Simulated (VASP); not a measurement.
**AlCr2C: magnetic orders**

Wanted: the lowest of several collinear orders of AlCr2C. The start is a computed cell from the Materials Project.

Program: VASP 6.6.1. Level of theory: PBE, DFT+U (Cr d 5 eV), spin-polarised, from parallel moments; plane waves and PAW (Cr, Al, C), in the first sound run; inputs show where later runs differ. Results are calculated unless marked as measured.

## Step 1: Starting point

The structure is hexagonal, space group P6_3/mmc (No. 194). The conventional cell has a = 2.825 Å, b = 2.825 Å, c = 12.601 Å, α = 90.00°, β = 90.00°, γ = 120.00°. Cr has 3 C at 1.95 Å and 3 Al at 2.64 Å nearest. Nearest to Al lie 6 Cr at 2.64 Å and 6 Al at 2.83 Å. Nearest to C lie 6 Cr at 1.95 Å. Farther neighbours are not listed.

Coordinates:

```xyz
8
Lattice="2.8251 0.0000 0.0000 -1.4126 2.4466 0.0000 0.0000 0.0000 12.6014" Properties=species:S:1:pos:R:3 pbc="T T T"
Cr    0.0000    1.6311    1.0719
Cr    1.4126    0.8155    7.3725
Cr    1.4126    0.8155   11.5295
Cr    0.0000    1.6311    5.2288
Al    0.0000    1.6311    9.4510
Al    1.4126    0.8155    3.1503
C     0.0000    0.0000    0.0000
C     0.0000    0.0000    6.3007
```

## Step 2: Magnetic order, start order fm, signs ++++

Each run starts from other signs of the moments at the same geometry and cutoff; gentle mixing helps it keep them. Any wave vector in a name is a fraction of the reciprocal vectors of the first cell as typed.

Contents of INCAR:

```
SYSTEM = AlCr2C
PREC = Normal
ENCUT = 480
EDIFF = 1E-06
NELM = 150
ISMEAR = 0
SIGMA = 0.05
LREAL = .FALSE.
ALGO = Normal
GGA = PE
NBANDS = 33
ISPIN = 2
MAGMOM = 3 3 3 3 0 0 0 0
LDAU = .TRUE.
LDAUTYPE = 2
LDAUL = 2 -1 -1
LDAUU = 5 0 0
LDAUJ = 0 0 0
LDAUPRINT = 1
LASPH = .TRUE.
LMAXMIX = 4
LORBIT = 11
LWAVE = .FALSE.
LCHARG = .TRUE.
AMIX = 0.2
BMIX = 1E-04
AMIX_MAG = 0.8
BMIX_MAG = 1E-04
```

Contents of POSCAR:

```
AlCr2C
1.0
    2.8251010646      0.0000000000      0.0000000000
   -1.4125505323      2.4466092902      0.0000000000
    0.0000000000      0.0000000000     12.6013736800
Cr Al C
4 2 2
Direct
    0.3333333333      0.6666666667      0.0850588400
    0.6666666667      0.3333333333      0.5850588400
    0.6666666667      0.3333333333      0.9149411600
    0.3333333333      0.6666666667      0.4149411600
    0.3333333333      0.6666666667      0.7500000000
    0.6666666667      0.3333333333      0.2500000000
    0.0000000000      0.0000000000      0.0000000000
    0.0000000000      0.0000000000      0.5000000000
```

Contents of KPOINTS:

```
Automatic mesh
0
Gamma
7 7 2
0 0 0
```

The projector-augmented-wave data sets are Cr, Al and C (PBE family, release 64).

Run with:

```
> mpirun -np 1 vasp_std
```

Log:

```text
[banner, memory and clock lines left out]
running    1 mpi-ranks, on    1 nodes
 distrk:  each k-point on    1 cores,    1 groups
 distr:  one band on    1 cores,    1 groups

 POSCAR found type information on POSCAR CrAlC
 POSCAR found :  3 types and       8 ions
 LDA part: xc-table for (Slater+PW92), standard interpolation
 POSCAR, INCAR and KPOINTS ok, starting setup
 FFT: planning ... GRIDC
 FFT: planning ... GRID_SOFT
 FFT: planning ... GRID
 WAVECAR not read
 entering main loop
       N       E                     dE             d eps       ncg     rms          rms(c)
DAV:   1     0.287224046904E+03    0.28722E+03   -0.13499E+04  2112   0.117E+03
DAV:   2    -0.113105629030E+02   -0.29853E+03   -0.27938E+03  2112   0.285E+02
DAV:   3    -0.536368822799E+02   -0.42326E+02   -0.39664E+02  3135   0.111E+02
DAV:   4    -0.560775427627E+02   -0.24407E+01   -0.23859E+01  3317   0.304E+01
DAV:   5    -0.561143758382E+02   -0.36833E-01   -0.36770E-01  3280   0.419E+00    0.451E+01
DAV:   6    -0.440162946623E+02    0.12098E+02   -0.32327E+01  3159   0.596E+01    0.182E+01
DAV:   7    -0.447883385243E+02   -0.77204E+00   -0.62454E+00  3351   0.163E+01    0.121E+01
DAV:   8    -0.453931909714E+02   -0.60485E+00   -0.13920E+00  3259   0.915E+00    0.882E+00
DAV:   9    -0.452885267632E+02    0.10466E+00   -0.14184E+00  3016   0.110E+01    0.597E+00
DAV:  10    -0.454405029865E+02   -0.15198E+00   -0.22490E-01  3360   0.503E+00    0.304E+00
DAV:  11    -0.454421553632E+02   -0.16524E-02   -0.81103E-02  3055   0.248E+00    0.747E-01
DAV:  12    -0.454479193934E+02   -0.57640E-02   -0.28681E-02  3292   0.111E+00    0.524E-01
DAV:  13    -0.454470599427E+02    0.85945E-03   -0.95843E-03  3040   0.838E-01    0.262E-01
DAV:  14    -0.454465811007E+02    0.47884E-03   -0.11617E-03  3178   0.277E-01    0.151E-01
DAV:  15    -0.454465344652E+02    0.46636E-04   -0.30728E-04  2921   0.162E-01    0.616E-02
DAV:  16    -0.454465789999E+02   -0.44535E-04   -0.15417E-04  3020   0.979E-02    0.206E-02
DAV:  17    -0.454465788831E+02    0.11677E-06   -0.14900E-05  3012   0.291E-02    0.122E-02
DAV:  18    -0.454465790677E+02   -0.18455E-06   -0.91309E-06  2920   0.224E-02
   1 F= -.45446579E+02 E0= -.45444106E+02  d E =-.494570E-02  mag=    11.0615
```

The job ended after 39 s (1 MPI rank of Intel Xeon 6975P-C (Granite Rapids), shared host; peak memory 0.19 GiB).

Lines that name or quote the potential files are left out of all logs, and their timing lines are given in words.

From OUTCAR (step 2):

```text
ion  position               nearest neighbor table
   1  0.333  0.667  0.085-   7 1.95   7 1.95   7 1.95   6 2.64   6 2.64   6 2.64   3 2.69   3 2.69
                             3 2.69
   2  0.667  0.333  0.585-   8 1.95   8 1.95   8 1.95   5 2.64   5 2.64   5 2.64   4 2.69   4 2.69
                             4 2.69
   3  0.667  0.333  0.915-   7 1.95   7 1.95   7 1.95   5 2.64   5 2.64   5 2.64   1 2.69   1 2.69
                             1 2.69
   4  0.333  0.667  0.415-   8 1.95   8 1.95   8 1.95   6 2.64   6 2.64   6 2.64   2 2.69   2 2.69
                             2 2.69
   5  0.333  0.667  0.750-   2 2.64   3 2.64   2 2.64   3 2.64   2 2.64   3 2.64
   6  0.667  0.333  0.250-   1 2.64   4 2.64   1 2.64   4 2.64   1 2.64   4 2.64
   7  0.000  0.000  0.000-   1 1.95   3 1.95   1 1.95   3 1.95   3 1.95   1 1.95
   8  0.000  0.000  0.500-   2 1.95   4 1.95   4 1.95   2 1.95   2 1.95   4 1.95

  LATTYP: Found a hexagonal cell.
 ALAT       =     2.8251010646
 C/A-ratio  =     4.4605036747

 Subroutine GETGRP returns: Found 24 space group operations
 (whereof 12 operations were pure point group operations)

The static configuration has the point symmetry D_3d.
 The point group associated with its full space group is D_6h.

 Found     16 irreducible k-points:

   k-points           NKPTS =     16   k-points in BZ     NKDIM =     16   number of bands    NBANDS=     33

   dimension x,y,z NGX =    16 NGY =   16 NGZ =   70
   dimension x,y,z NGXF=    32 NGYF=   32 NGZF=  140

   ENCUT  =  480.0 eV  35.28 Ry    5.94 a.u.   5.05  5.05 22.51*2*pi/ulx,y,z

   NELECT =      38.0000    total number of electrons

 k-points in reciprocal lattice and weights: Automatic mesh
   0.00000000  0.00000000  0.00000000       0.010
   0.14285714  0.00000000  0.00000000       0.061
   0.28571429  0.00000000  0.00000000       0.061
   0.42857143  0.00000000  0.00000000       0.061
   0.14285714  0.14285714  0.00000000       0.061
   0.28571429  0.14285714  0.00000000       0.122
   0.42857143  0.14285714  0.00000000       0.061
   0.28571429  0.28571429  0.00000000       0.061
   0.00000000  0.00000000  0.50000000       0.010
[...]
0.42857143  0.14285714  0.50000000       0.061
   0.28571429  0.28571429  0.50000000       0.061

atom =   1  type =  1  l = 2

 onsite density matrix

spin component  1

  0.8150  0.0000 -0.0000  0.0548 -0.0000
  0.0000  0.7953 -0.0000  0.0000  0.0548
 -0.0000 -0.0000  0.7772 -0.0000 -0.0000
  0.0548  0.0000 -0.0000  0.7953 -0.0000
 -0.0000  0.0548 -0.0000 -0.0000  0.8150

spin component  2

  0.1390  0.0000 -0.0000 -0.1005 -0.0000
  0.0000  0.2015  0.0000  0.0000 -0.1005
 -0.0000  0.0000  0.0774  0.0000 -0.0000
 -0.1005  0.0000  0.0000  0.2015  0.0000
 -0.0000 -0.1005 -0.0000  0.0000  0.1390

 occupancies and eigenvectors

  o =  0.0650  v =  0.0000  0.0000  0.0000  0.0000  0.0000  0.0002 -0.5928 -0.0000  0.0002 -0.8053      0.0000  0.0000  0.0000  0.0000  0.0000  0.0000  0.0000  0.0000  0.0000  0.0000
  o =  0.0650  v =  0.0000  0.0000  0.0000  0.0000  0.0000 -0.8053 -0.0002 -0.0000 -0.5928 -0.0002      0.0000  0.0000  0.0000  0.0000  0.0000  0.0000  0.0000  0.0000  0.0000  0.0000
  o =  0.0774  v =  0.0000  0.0000  0.0000  0.0000  0.0000 -0.0000 -0.0000  1.0000 -0.0000 -0.0000      0.0000  0.0000  0.0000  0.0000  0.0000  0.0000  0.0000  0.0000  0.0000  0.0000
  o =  0.2755  v =  0.0000  0.0000  0.0000  0.0000  0.0000  0.0000 -0.8053 -0.0000 -0.0000  0.5928      0.0000  0.0000  0.0000  0.0000  0.0000  0.0000  0.0000  0.0000  0.0000  0.0000
  o =  0.2755  v =  0.0000  0.0000  0.0000  0.0000  0.0000  0.5928  0.0000 -0.0000 -0.8053 -0.0000      0.0000  0.0000  0.0000  0.0000  0.0000  0.0000  0.0000  0.0000  0.0000  0.0000
  o =  0.7495  v =  0.0000 -0.7669  0.0000  0.0000  0.6417  0.0000  0.0000  0.0000  0.0000  0.0000      0.0000  0.0000  0.0000  0.0000  0.0000  0.0000  0.0000  0.0000  0.0000  0.0000
  o =  0.7495  v = -0.6417  0.0000 -0.0000  0.7669 -0.0000  0.0000  0.0000  0.0000  0.0000  0.0000      0.0000  0.0000  0.0000  0.0000  0.0000  0.0000  0.0000  0.0000  0.0000  0.0000
  o =  0.7772  v =  0.0000 -0.0000 -1.0000 -0.0000  0.0000  0.0000  0.0000  0.0000  0.0000  0.0000      0.0000  0.0000  0.0000  0.0000  0.0000  0.0000  0.0000  0.0000  0.0000  0.0000
  o =  0.8608  v =  0.0000  0.6417 -0.0000 -0.0000  0.7669  0.0000  0.0000  0.0000  0.0000  0.0000      0.0000  0.0000  0.0000  0.0000  0.0000  0.0000  0.0000  0.0000  0.0000  0.0000
  o =  0.8608  v = -0.7669 -0.0000  0.0000 -0.6417  0.0000  0.0000  0.0000  0.0000  0.0000  0.0000      0.0000  0.0000  0.0000  0.0000  0.0000  0.0000  0.0000  0.0000  0.0000  0.0000

atom =   2  type =  1  l = 2

 onsite density matrix

spin component  1

  0.8150  0.0000 -0.0000 -0.0548  0.0000
  0.0000  0.7953  0.0000  0.0000 -0.0548
 -0.0000  0.0000  0.7772  0.0000 -0.0000
 -0.0548  0.0000  0.0000  0.7953 -0.0000
  0.0000 -0.0548 -0.0000 -0.0000  0.8150

spin component  2

  0.1390  0.0000  0.0000  0.1005 -0.0000
  0.0000  0.2015 -0.0000  0.0000  0.1005
  0.0000 -0.0000  0.0774  0.0000 -0.0000
  0.1005  0.0000  0.0000  0.2015  0.0000
 -0.0000  0.1005 -0.0000  0.0000  0.1390

 occupancies and eigenvectors

  o =  0.0650  v =  0.0000  0.0000  0.0000  0.0000  0.0000  0.0000 -0.5928  0.0000  0.0000  0.8053      0.0000  0.0000  0.0000  0.0000  0.0000  0.0000  0.0000  0.0000  0.0000  0.0000
  o =  0.0650  v =  0.0000  0.0000  0.0000  0.0000  0.0000 -0.8053  0.0000  0.0000  0.5928 -0.0000      0.0000  0.0000  0.0000  0.0000  0.0000  0.0000  0.0000  0.0000  0.0000  0.0000
  o =  0.0774  v =  0.0000  0.0000  0.0000  0.0000  0.0000  0.0000  0.0000  1.0000 -0.0000 -0.0000      0.0000  0.0000  0.0000  0.0000  0.0000  0.0000  0.0000  0.0000  0.0000  0.0000
  o =  0.2755  v =  0.0000  0.0000  0.0000  0.0000  0.0000  0.0000 -0.8053  0.0000 -0.0000 -0.5928      0.0000  0.0000  0.0000  0.0000  0.0000  0.0000  0.0000  0.0000  0.0000  0.0000
  o =  0.2755  v =  0.0000  0.0000  0.0000  0.0000  0.0000 -0.5928  0.0000 -0.0000 -0.8053  0.0000      0.0000  0.0000  0.0000  0.0000  0.0000  0.0000  0.0000  0.0000  0.0000  0.0000
  o =  0.7495  v =  0.0000  0.7669  0.0000  0.0000  0.6417  0.0000  0.0000  0.0000  0.0000  0.0000      0.0000  0.0000  0.0000  0.0000  0.0000  0.0000  0.0000  0.0000  0.0000  0.0000
  o =  0.7495  v = -0.6417  0.0000 -0.0000 -0.7669  0.0000  0.0000  0.0000  0.0000  0.0000  0.0000      0.0000  0.0000  0.0000  0.0000  0.0000  0.0000  0.0000  0.0000  0.0000  0.0000
  o =  0.7772  v =  0.0000  0.0000 -1.0000  0.0000  0.0000  0.0000  0.0000  0.0000  0.0000  0.0000      0.0000  0.0000  0.0000  0.0000  0.0000  0.0000  0.0000  0.0000  0.0000  0.0000
[...]
0.0000  0.7953  0.0000  0.0000 -0.0548
 -0.0000  0.0000  0.7772 -0.0000 -0.0000
 -0.0548  0.0000 -0.0000  0.7953 -0.0000
  0.0000 -0.0548 -0.0000 -0.0000  0.8150

spin component  2

  0.1390  0.0000  0.0000  0.1005 -0.0000
  0.0000  0.2015 -0.0000 -0.0000  0.1005
  0.0000 -0.0000  0.0774 -0.0000 -0.0000
  0.1005 -0.0000 -0.0000  0.2015 -0.0000
 -0.0000  0.1005 -0.0000 -0.0000  0.1390

 occupancies and eigenvectors

  o =  0.0650  v =  0.0000  0.0000  0.0000  0.0000  0.0000  0.0007 -0.5928  0.0000 -0.0005  0.8053      0.0000  0.0000  0.0000  0.0000  0.0000  0.0000  0.0000  0.0000  0.0000  0.0000
  o =  0.0650  v =  0.0000  0.0000  0.0000  0.0000  0.0000 -0.8053 -0.0005  0.0000  0.5928  0.0007      0.0000  0.0000  0.0000  0.0000  0.0000  0.0000  0.0000  0.0000  0.0000  0.0000
  o =  0.0774  v =  0.0000  0.0000  0.0000  0.0000  0.0000  0.0000  0.0000  1.0000 -0.0000 -0.0000      0.0000  0.0000  0.0000  0.0000  0.0000  0.0000  0.0000  0.0000  0.0000  0.0000
  o =  0.2755  v =  0.0000  0.0000  0.0000  0.0000  0.0000  0.0001  0.8053 -0.0000  0.0001  0.5928      0.0000  0.0000  0.0000  0.0000  0.0000  0.0000  0.0000  0.0000  0.0000  0.0000
  o =  0.2755  v =  0.0000  0.0000  0.0000  0.0000  0.0000 -0.5928  0.0001 -0.0000 -0.8053  0.0001      0.0000  0.0000  0.0000  0.0000  0.0000  0.0000  0.0000  0.0000  0.0000  0.0000
  o =  0.7495  v =  0.0000 -0.7669 -0.0000 -0.0000 -0.6417  0.0000  0.0000  0.0000  0.0000  0.0000      0.0000  0.0000  0.0000  0.0000  0.0000  0.0000  0.0000  0.0000  0.0000  0.0000
  o =  0.7495  v = -0.6417  0.0000 -0.0000 -0.7669  0.0000  0.0000  0.0000  0.0000  0.0000  0.0000      0.0000  0.0000  0.0000  0.0000  0.0000  0.0000  0.0000  0.0000  0.0000  0.0000
  o =  0.7772  v =  0.0000  0.0000 -1.0000  0.0000  0.0000  0.0000  0.0000  0.0000  0.0000  0.0000      0.0000  0.0000  0.0000  0.0000  0.0000  0.0000  0.0000  0.0000  0.0000  0.0000
  o =  0.8608  v =  0.0000  0.6417  0.0000 -0.0000 -0.7669  0.0000  0.0000  0.0000  0.0000  0.0000      0.0000  0.0000  0.0000  0.0000  0.0000  0.0000  0.0000  0.0000  0.0000  0.0000
  o =  0.8608  v = -0.7669 -0.0000  0.0000  0.6417 -0.0000  0.0000  0.0000  0.0000  0.0000  0.0000      0.0000  0.0000  0.0000  0.0000  0.0000  0.0000  0.0000  0.0000  0.0000  0.0000

 average (electrostatic) potential at core
       1 -39.6613       2 -39.6613       3 -39.6613       4 -39.6613       5 -71.4801
       6 -71.4801       7 -46.0352       8 -46.0352

 E-fermi :   8.2300

 spin component 1
 k-point     1 :       0.0000    0.0000    0.0000
  band No.  band energies     occupation
    ...
     22       6.6364      1.00000
     23       6.7539      1.00000
     24       6.7539      1.00000
     25       6.7891      1.00000
     26       6.7891      1.00000
     27      10.2154      0.00000
     28      11.4988      0.00000
     29      13.3928      0.00000
     30      13.8302      0.00000
     31      13.8302      0.00000
    ...

 k-point     2 :       0.1429    0.0000    0.0000
  band No.  band energies     occupation
    ...
     22       6.5065      1.00000
     23       7.0103      1.00000
     24       7.0434      1.00000
     25       7.1041      1.00000
     26       7.6428      1.00000
     27      10.3134      0.00000
     28      11.8826      0.00000
     29      13.0216      0.00000
     30      13.2461      0.00000
     31      13.6172      0.00000
    ...

 k-point     3 :       0.2857    0.0000    0.0000
  band No.  band energies     occupation
    ...
     21       6.7571      1.00000
     22       6.8943      1.00000
     23       7.1926      1.00000
     24       7.2273      1.00000
     25       7.5424      1.00000
     26       9.0858      0.00000
     27      10.4131      0.00000
     28      11.0719      0.00000
     29      11.6086      0.00000
     30      12.4667      0.00000
    ...

 k-point     4 :       0.4286    0.0000    0.0000
  band No.  band energies     occupation
    ...
     21       7.0539      1.00000
     22       7.2269      1.00000
     23       7.5137      1.00000
     24       7.5232      1.00000
     25       8.0425      1.00000
     26       8.9803      0.00000
     27       9.5720      0.00000
     28       9.6805      0.00000
     29      10.6929      0.00000
     30      10.9157      0.00000
    ...

 k-point     5 :       0.1429    0.1429    0.0000
  band No.  band energies     occupation
    ...
     21       6.6290      1.00000
     22       6.7172      1.00000
     23       6.8050      1.00000
     24       7.0985      1.00000
     25       7.6445      1.00000
     26       8.9498      0.00000
     27      10.4590      0.00000
     28      12.1475      0.00000
     29      12.1733      0.00000
     30      12.4012      0.00000
    ...

 k-point     6 :       0.2857    0.1429    0.0000
  band No.  band energies     occupation
    ...
     21       7.0155      1.00000
     22       7.3249      1.00000
     23       7.3707      1.00000
     24       7.4550      1.00000
     25       8.0997      0.99989
     26       9.8761      0.00000
     27      10.2366      0.00000
     28      10.7283      0.00000
     29      11.1820      0.00000
     30      11.4059      0.00000
    ...

  Total       23.9417830     23.9417830     24.7806813     -0.0000000     -0.0000000      0.0000000
  in kB      440.4033082    440.4033082    455.8346393     -0.0000000     -0.0000000      0.0000000
  external PRESSURE =     445.5470853 kB  Pullay stress =       0.0000000 kB

  energy-cutoff  :      480.00
  volume of cell :       87.10
      direct lattice vectors                 reciprocal lattice vectors
     2.825101065  0.000000000  0.000000000     0.353969638  0.204364466  0.000000000
    -1.412550532  2.446609290  0.000000000     0.000000000  0.408728931  0.000000000
     0.000000000  0.000000000 12.601373680     0.000000000  0.000000000  0.079356428

 POSITION                                       TOTAL-FORCE (eV/Angst)
 -----------------------------------------------------------------------------------
     -0.00000      1.63107      1.07186         0.000000      0.000000      2.478288
      1.41255      0.81554      7.37255        -0.000000     -0.000000      2.478288
      1.41255      0.81554     11.52952        -0.000000     -0.000000     -2.478288
     -0.00000      1.63107      5.22883         0.000000     -0.000000     -2.478288
     -0.00000      1.63107      9.45103         0.000000     -0.000000      0.000000
      1.41255      0.81554      3.15034        -0.000000      0.000000      0.000000
      0.00000      0.00000      0.00000         0.000000     -0.000000      0.000000
      0.00000      0.00000      6.30069         0.000000     -0.000000      0.000000
 -----------------------------------------------------------------------------------
    total drift:                               -0.000000      0.000000     -0.000000

  FREE ENERGIE OF THE ION-ELECTRON SYSTEM (eV)
  ---------------------------------------------------
  free  energy   TOTEN  =       -45.4465790677 eV

  energy  without entropy=      -45.4416333651  energy(sigma->0) =      -45.44410622

 total charge
# of ion       s       p       d       tot
------------------------------------------
    1        0.488   0.801   4.709   5.998
    2        0.488   0.801   4.709   5.998
    3        0.488   0.801   4.709   5.998
    4        0.488   0.801   4.709   5.998
    5        0.438   0.424   0.000   0.862
    6        0.438   0.424   0.000   0.862
    7        0.909   1.653   0.000   2.562
    8        0.909   1.653   0.000   2.562
--------------------------------------------------
tot          4.645   7.357  18.837  30.839

 magnetization (x)
# of ion       s       p       d       tot
------------------------------------------
    1       -0.007  -0.031   3.225   3.188
    2       -0.007  -0.031   3.225   3.188
    3       -0.007  -0.031   3.225   3.188
    4       -0.007  -0.031   3.225   3.188
    5       -0.047  -0.087   0.000  -0.134
    6       -0.047  -0.087   0.000  -0.134
    7       -0.060  -0.384   0.000  -0.445
    8       -0.060  -0.384   0.000  -0.445
--------------------------------------------------
tot         -0.242  -1.066  12.902  11.594

[... 6 further parts left out ...]
```

The magnetic state follows from one typed start and may not be the lowest. The k-mesh is coarse for a metal. A U on the itinerant d states of such a compound is hard to justify; it moves the bands at the Fermi level and favours large moments. The data set Cr keeps the semicore shell frozen, which is cheaper and a little less accurate.

Numbers from this step:

```yaml
electronic_cycles: 18
electrons: 38
free_energy_toten: -45.45 eV
energy_at_zero_smearing: -45.44 eV
fermi_energy: 8.23 eV
moment_of_the_cell_from_the_last_line_of_the_log: 11.06 μB
labelled_metallic_from_the_levels_on_this_mesh: yes
```

Spin moment in the PAW sphere by atom:

```
atom  spin moment in the PAW sphere (μB)
 Cr1                                3.19
 Cr2                                3.19
 Cr3                                3.19
 Cr4                                3.19
 Al5                               -0.13
 Al6                               -0.13
  C7                               -0.45
  C8                               -0.45
```

Force by atom:

```
atom  x (eV/Å)  y (eV/Å)  z (eV/Å)  size
 Cr1      0.00      0.00      2.48  2.48
 Cr2      0.00      0.00      2.48  2.48
 Cr3      0.00      0.00     -2.48  2.48
 Cr4      0.00      0.00     -2.48  2.48
 Al5      0.00      0.00      0.00  0.00
 Al6      0.00      0.00      0.00  0.00
  C7      0.00      0.00      0.00  0.00
  C8      0.00      0.00      0.00  0.00
```

[end of part 1 of 5]

[Lines on the potential files, build, host, timing and source positions are cut from VASP's logs without a mark.]

[Logs are printed without paths, hosts, clocks, repeated set-up lines and the standing remarks that a program may print on its own settings, such as how far it seeks lower states.]

[Hosts, paths, dates, database ids (printed as entryN), source tags and the programs' standing remarks are cut or masked in the printed files.]

[In band tables of VASP the shares of atoms and orbitals are scaled to a sum of 1 inside the atoms' spheres.]

[Runs that stopped without an error message from VASP are left out.]
